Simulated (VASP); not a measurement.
Input:

```xyz
4
Lattice="1.6155 -4.5448 0.0000 1.6155 4.5448 0.0000 0.0000 0.0000 3.2383" Properties=species:S:1:pos:R:3 pbc="T T T"
P      1.6155     3.4438     0.0007
P      1.6155     1.1010     1.6199
P      1.6155    -1.1010     1.6184
P      1.6155    -3.4438     3.2376
```

The numbers are results of LDA (Ceperley-Alder, Perdew-Zunger), VASP's LDA PAW potentials (set 64) (plane waves; VASP 6.6.1), not measurements. Settings: 500 eV cut-off, 10×10×9 Γ-centred mesh, first-order Methfessel-Paxton smearing of 0.10 eV, potentials P.

Energy and stress use the plane-wave basis of the starting cell.

Task: The ions, cell shape and volume at an external pressure of 45.0 GPa are relaxed. Predict the relaxed structure.

Result: 
```xyz
4
Lattice="1.5802 -4.4239 0.0000 1.5802 4.4239 0.0000 0.0000 0.0000 3.1829" Properties=species:S:1:pos:R:3 pbc="T T T"
P      1.5802     3.3347     0.0002
P      1.5802     1.0892     1.5917
P      1.5802    -1.0892     1.5912
P      1.5802    -3.3347     3.1827
```
Space group Fmmm (69), at a tolerance of 0.03 Å.

Task: How do energy and volume change from the first to the last step?

Result: The energy (σ→0) changes by +176.6 meV/atom and the volume by -6.4 %, in 10 ionic steps.

The compound is P in a cell derived from black phosphorus, whose puckered layers have already flattened into nearly square nets under pressure. This run relaxes it under an external pressure of 45 GPa. The structure is hypothetical: at this pressure real phosphorus is simple cubic, with another stacking of the nets. Symmetry was kept, so distortions that lower it aren't found.
